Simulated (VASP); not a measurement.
Level of theory: r2SCAN+rVV10, VASP's PBE PAW potentials (set 64) (plane waves; VASP 6.6.1).

A VASP calculation is set up with these files.

INCAR:
```
ALGO=Normal
BPARAM=11.95
CPARAM=0.0093
EDIFF=1E-6
EDIFFG=-0.02
ENCUT=520
IBRION=2
ISIF=3
ISMEAR=1
LASPH=.True.
LCHARG=.False.
LMAXMIX=4
LMIXTAU=.True.
LREAL=.False.
LUSE_VDW=.True.
LWAVE=.False.
METAGGA=R2SCAN
NELM=100
NSW=60
PREC=Accurate
SIGMA=0.1
SYSTEM=SnO
```

**KPOINTS**
```
kpoints
0
Gamma
7 7 6
```

POSCAR:
```
SnO
1.0
  3.7906337445   0.0000000000   0.0000000000
  0.0000000000   3.7906337445   0.0000000000
  0.0000000000   0.0000000000   4.6922624935
Sn O
2 2
direct
  0.5000000000   1.0000000000   0.7516128518
  0.0000000000   0.5000000000   0.2483871482
  0.5000000000   0.5000000000   0.0000000000
  0.0000000000   0.0000000000   0.0000000000
```

POTCAR, in this order: Sn_d O (PBE.64 set). Program: vasp_std.

Output of the run:

**OSZICAR**
```
...
DAV:  14    -0.658201348303E+02    0.67980E-04   -0.35101E-04  2800   0.207E-01    0.974E-03
DAV:  15    -0.658203593049E+02   -0.22447E-03   -0.19899E-04  2056   0.126E-01    0.155E-02
DAV:  16    -0.658203948229E+02   -0.35518E-04   -0.51534E-05  2448   0.739E-02    0.218E-03
DAV:  17    -0.658204251803E+02   -0.30357E-04   -0.18358E-05  1992   0.358E-02    0.214E-03
DAV:  18    -0.658204264324E+02   -0.12522E-05   -0.16654E-06  1776   0.128E-02    0.134E-03
DAV:  19    -0.658204273078E+02   -0.87540E-06   -0.87354E-07  1232   0.818E-03
   1 F= -.65820427E+02 E0= -.65820372E+02  d E =-.658204E+02
       N       E                     dE             d eps       ncg     rms          rms(c)
DAV:   1    -0.658179503492E+02    0.24761E-02   -0.20682E+00  2280   0.108E+01    0.693E-01
DAV:   2    -0.658241197795E+02   -0.61694E-02   -0.11515E-01  2640   0.289E+00    0.265E-01
DAV:   3    -0.658235536112E+02    0.56617E-03   -0.59830E-03  2424   0.983E-01    0.164E-01
DAV:   4    -0.658229581537E+02    0.59546E-03   -0.19306E-03  2592   0.853E-01    0.400E-02
DAV:   5    -0.658231908567E+02   -0.23270E-03   -0.83336E-04  2520   0.317E-01    0.272E-02
DAV:   6    -0.658233189663E+02   -0.12811E-03   -0.29846E-04  2472   0.164E-01    0.190E-02
DAV:   7    -0.658233600683E+02   -0.41102E-04   -0.82588E-05  2376   0.102E-01    0.904E-03
DAV:   8    -0.658233580338E+02    0.20345E-05   -0.13812E-05  1976   0.364E-02    0.347E-03
DAV:   9    -0.658233658461E+02   -0.78123E-05   -0.43477E-06  1648   0.221E-02    0.181E-03
DAV:  10    -0.658233652084E+02    0.63772E-06   -0.49214E-07  1368   0.103E-02
   2 F= -.65823365E+02 E0= -.65823411E+02  d E =-.293790E-02
       N       E                     dE             d eps       ncg     rms          rms(c)
DAV:   1    -0.658235279720E+02   -0.16213E-03   -0.15351E-01  2360   0.307E+00    0.184E-01
DAV:   2    -0.658238689848E+02   -0.34101E-03   -0.79446E-03  2456   0.739E-01    0.685E-02
DAV:   3    -0.658238440277E+02    0.24957E-04   -0.52298E-04  2528   0.268E-01    0.435E-02
DAV:   4    -0.658238043070E+02    0.39721E-04   -0.12533E-04  2584   0.207E-01    0.116E-02
DAV:   5    -0.658238170102E+02   -0.12703E-04   -0.58336E-05  2288   0.769E-02    0.731E-03
DAV:   6    -0.658238257055E+02   -0.86954E-05   -0.18924E-05  2144   0.387E-02    0.452E-03
DAV:   7    -0.658238278902E+02   -0.21847E-05   -0.46342E-06  1744   0.232E-02    0.198E-03
DAV:   8    -0.658238274011E+02    0.48909E-06   -0.12044E-06  1344   0.112E-02
   3 F= -.65823827E+02 E0= -.65823843E+02  d E =-.340009E-02
       N       E                     dE             d eps       ncg     rms          rms(c)
DAV:   1    -0.658574816955E+02   -0.33654E-01   -0.14155E+00  2968   0.160E+01    0.119E+00
DAV:   2    -0.658314365647E+02    0.26045E-01   -0.12402E-01  2576   0.400E+00    0.402E-01
DAV:   3    -0.658261058770E+02    0.53307E-02   -0.13534E-02  2512   0.233E+00    0.156E-01
DAV:   4    -0.658250645261E+02    0.10414E-02   -0.60291E-03  2200   0.128E+00    0.421E-02
DAV:   5    -0.658261468202E+02   -0.10823E-02   -0.15926E-03  1952   0.359E-01    0.302E-02
DAV:   6    -0.658260933550E+02    0.53465E-04   -0.17081E-04  2680   0.147E-01    0.177E-02
DAV:   7    -0.658261197711E+02   -0.26416E-04   -0.56691E-05  2392   0.807E-02    0.126E-02
DAV:   8    -0.658260705583E+02    0.49213E-04   -0.51504E-05  2080   0.643E-02    0.633E-03
DAV:   9    -0.658261182517E+02   -0.47693E-04   -0.45257E-05  1952   0.657E-02    0.140E-03
DAV:  10    -0.658261201963E+02   -0.19446E-05   -0.13091E-06  1560   0.129E-02    0.966E-04
DAV:  11    -0.658261200938E+02    0.10252E-06   -0.19726E-07  1056   0.431E-03
   4 F= -.65826120E+02 E0= -.65826211E+02  d E =-.229269E-02
       N       E                     dE             d eps       ncg     rms          rms(c)
DAV:   1    -0.658304181922E+02   -0.42980E-02   -0.18430E-01  2992   0.568E+00    0.430E-01
DAV:   2    -0.658269616733E+02    0.34565E-02   -0.15754E-02  2600   0.143E+00    0.146E-01
DAV:   3    -0.658262596504E+02    0.70202E-03   -0.16882E-03  2472   0.841E-01    0.568E-02
DAV:   4    -0.658261130532E+02    0.14660E-03   -0.78884E-04  2200   0.466E-01    0.147E-02
DAV:   5    -0.658262554044E+02   -0.14235E-03   -0.20149E-04  1952   0.128E-01    0.109E-02
DAV:   6    -0.658262469359E+02    0.84685E-05   -0.21831E-05  2688   0.537E-02    0.627E-03
DAV:   7    -0.658262495131E+02   -0.25772E-05   -0.88134E-06  1736   0.322E-02    0.420E-03
DAV:   8    -0.658262440738E+02    0.54394E-05   -0.74369E-06  1624   0.230E-02    0.237E-03
DAV:   9    -0.658262495743E+02   -0.55005E-05   -0.50942E-06  1624   0.211E-02    0.391E-04
DAV:  10    -0.658262497807E+02   -0.20637E-06   -0.16718E-07   984   0.565E-03
   5 F= -.65826250E+02 E0= -.65826324E+02  d E =-.242238E-02
       N       E                     dE             d eps       ncg     rms          rms(c)
DAV:   1    -0.658306807937E+02   -0.44312E-02   -0.16131E-01  2256   0.447E+00    0.395E-01
DAV:   2    -0.658277103061E+02    0.29705E-02   -0.11696E-02  2360   0.119E+00    0.182E-01
DAV:   3    -0.658268865429E+02    0.82376E-03   -0.18205E-03  2544   0.702E-01    0.773E-02
DAV:   4    -0.658266141871E+02    0.27236E-03   -0.96572E-04  2280   0.406E-01    0.225E-02
DAV:   5    -0.658268707643E+02   -0.25658E-03   -0.48090E-04  1952   0.201E-01    0.119E-02
DAV:   6    -0.658269150484E+02   -0.44284E-04   -0.49310E-05  2328   0.730E-02    0.693E-03
DAV:   7    -0.658269196886E+02   -0.46402E-05   -0.20206E-05  2000   0.400E-02    0.367E-03
DAV:   8    -0.658269162299E+02    0.34587E-05   -0.68505E-06  1624   0.233E-02    0.195E-03
DAV:   9    -0.658269217111E+02   -0.54812E-05   -0.41323E-06  1664   0.201E-02    0.444E-04
DAV:  10    -0.658269222582E+02   -0.54716E-06   -0.27037E-07  1096   0.538E-03
   6 F= -.65826922E+02 E0= -.65826994E+02  d E =-.672478E-03
       N       E                     dE             d eps       ncg     rms          rms(c)
DAV:   1    -0.658461571012E+02   -0.19235E-01   -0.80628E-01  2264   0.100E+01    0.878E-01
DAV:   2    -0.658314972512E+02    0.14660E-01   -0.58310E-02  2360   0.264E+00    0.405E-01
DAV:   3    -0.658273185133E+02    0.41787E-02   -0.90021E-03  2520   0.154E+00    0.171E-01
DAV:   4    -0.658260029432E+02    0.13156E-02   -0.49149E-03  2240   0.906E-01    0.496E-02
DAV:   5    -0.658273824679E+02   -0.13795E-02   -0.22512E-03  1952   0.434E-01    0.272E-02
DAV:   6    -0.658275400499E+02   -0.15758E-03   -0.22553E-04  2360   0.162E-01    0.158E-02
DAV:   7    -0.658275637381E+02   -0.23688E-04   -0.10718E-04  2304   0.922E-02    0.821E-03
DAV:   8    -0.658275466844E+02    0.17054E-04   -0.34688E-05  1880   0.525E-02    0.432E-03
DAV:   9    -0.658275734314E+02   -0.26747E-04   -0.20666E-05  1992   0.449E-02    0.103E-03
DAV:  10    -0.658275761438E+02   -0.27125E-05   -0.12912E-06  1568   0.108E-02    0.460E-04
DAV:  11    -0.658275759619E+02    0.18195E-06   -0.24669E-07  1080   0.495E-03
   7 F= -.65827576E+02 E0= -.65827641E+02  d E =-.132618E-02
       N       E                     dE             d eps       ncg     rms          rms(c)
DAV:   1    -0.658281029794E+02   -0.52684E-03   -0.14494E-01  2304   0.329E+00    0.232E-01
DAV:   2    -0.658281121419E+02   -0.91625E-05   -0.64851E-03  2624   0.870E-01    0.124E-01
DAV:   3    -0.658278753478E+02    0.23679E-03   -0.61986E-04  2752   0.384E-01    0.444E-02
DAV:   4    -0.658278823287E+02   -0.69808E-05   -0.20849E-04  2664   0.144E-01    0.145E-02
DAV:   5    -0.658278839559E+02   -0.16272E-05   -0.51507E-05  2264   0.920E-02    0.634E-03
DAV:   6    -0.658278920277E+02   -0.80718E-05   -0.13231E-05  1944   0.352E-02    0.328E-03
DAV:   7    -0.658278906777E+02    0.13500E-05   -0.53384E-06  1648   0.226E-02    0.168E-03
DAV:   8    -0.658278923853E+02   -0.17076E-05   -0.29318E-06  1616   0.165E-02    0.110E-03
DAV:   9    -0.658278926152E+02   -0.22990E-06   -0.25187E-07  1064   0.449E-03
   8 F= -.65827893E+02 E0= -.65827956E+02  d E =-.316653E-03
```

**OUTCAR**
```
------------------------ aborting loop because EDIFF is reached ----------------------------------------
  FORCE on cell =-STRESS in cart. coord.  units (eV):
  Direction    XX          YY          ZZ          XY          YZ          ZX
  --------------------------------------------------------------------------------------
  Total        0.0277646      0.0277646      0.0114658      0.0000000      0.0000000      0.0000000
  in kB        0.6484976      0.6484976      0.2678076      0.0000000      0.0000000      0.0000000
  external PRESSURE =       0.5216010 kB  Pullay stress =       0.0000000 kB
  volume of cell :       68.60
      direct lattice vectors                 reciprocal lattice vectors
     3.799609392  0.000000000  0.000000000     0.263184948  0.000000000  0.000000000
     0.000000000  3.799609392  0.000000000     0.000000000  0.263184948  0.000000000
     0.000000000 -0.000000000  4.751330253     0.000000000 -0.000000000  0.210467374
 POSITION                                       TOTAL-FORCE (eV/Angst)
 -----------------------------------------------------------------------------------
      1.89980     -0.00000      3.60018         0.000000     -0.000000      0.008486
      0.00000      1.89980      1.15115         0.000000      0.000000     -0.008486
      1.89980      1.89980      4.75133         0.000000      0.000000      0.000000
      0.00000      0.00000      0.00000         0.000000      0.000000      0.000000
 -----------------------------------------------------------------------------------
    total drift:                                0.000000     -0.000000      0.000000
  FREE ENERGIE OF THE ION-ELECTRON SYSTEM (eV)
  ---------------------------------------------------
  free  energy   TOTEN  =       -65.8278926152 eV

  energy  without entropy=      -65.8280841118  energy(sigma->0) =      -65.82795645

 reached required accuracy - stopping structural energy minimisation
```
(Selected blocks of OUTCAR.)

**CONTCAR**
```
SnO
   1.00000000000000
     3.7996093918805225    0.0000000000000000    0.0000000000000000
     0.0000000000000000    3.7996093918805225    0.0000000000000000
     0.0000000000000000   -0.0000000000000000    4.7513302532046158
  Sn              O
     2     2
Direct
     0.5000000000000000    0.0000000000000000    0.7577201286871549
     0.0000000000000000    0.5000000000000000    0.2422798713128451
     0.5000000000000000    0.5000000000000000    1.0000000000000000
     0.0000000000000000    0.0000000000000000    0.0000000000000000
```

File OUTCAR:
```
 val. band max:        7.4278198953   @ k =   0.0000   0.0000   0.0000

 cond. band min:       7.6420153930   @ k =   0.4286   0.4286   0.0000


 Fermi energy:         7.5502297961

 k-point     1 :       0.0000    0.0000    0.0000
  band No.  band energies     occupation
      1     -15.5789      2.00000
      2     -15.0069      2.00000
      3     -15.0019      2.00000
      4     -15.0019      2.00000
      5     -14.9503      2.00000
      6     -14.9305      2.00000
      7     -14.9022      2.00000
      8     -14.8878      2.00000
      9     -14.8614      2.00000
     10     -14.8614      2.00000
     11     -14.2066      2.00000
     12     -11.4626      2.00000
     13      -0.5685      2.00000
     14       0.2126      2.00000
     15       0.6274      2.00000
     16       0.6274      2.00000
     17       3.4870      2.00000
     18       3.8013      2.00000
     19       3.8013      2.00000
     20       7.4278      2.07092
     21       9.8928      0.00000
     22      12.1169      0.00000
     23      12.1169      0.00000
     24      12.2261      0.00000

 k-point     2 :       0.1429    0.0000    0.0000
  band No.  band energies     occupation
      1     -15.5670      2.00000
      2     -15.0462      2.00000
      3     -14.9983      2.00000
      4     -14.9956      2.00000
      5     -14.9855      2.00000
      6     -14.9514      2.00000
      7     -14.9226      2.00000
      8     -14.8931      2.00000
      9     -14.8670      2.00000
     10     -14.8503      2.00000
     11     -13.9864      2.00000
     12     -11.5641      2.00000
     13      -0.6706      2.00000
     14       0.2635      2.00000
     15       0.7578      2.00000
     16       0.7648      2.00000
     17       3.1980      2.00000
     18       3.6168      2.00000
     19       3.6278      2.00000
     20       7.3389      2.01090
     21      10.4724      0.00000
     22      10.8802      0.00000
     23      12.2585      0.00000
     24      12.7044      0.00000
...
```

Unless said otherwise, spin-orbit coupling is left out, though it shifts the bands of the heavy elements here.

The compound is SnO in the litharge structure. This run relaxes it. The band edges printed are those on the 7×7×6 mesh, which misses the M point (½, ½, 0), where the conduction band has its minimum, so the gap between them is too wide. Symmetry was kept, so distortions that lower it aren't found. The start is the result of an earlier pass.
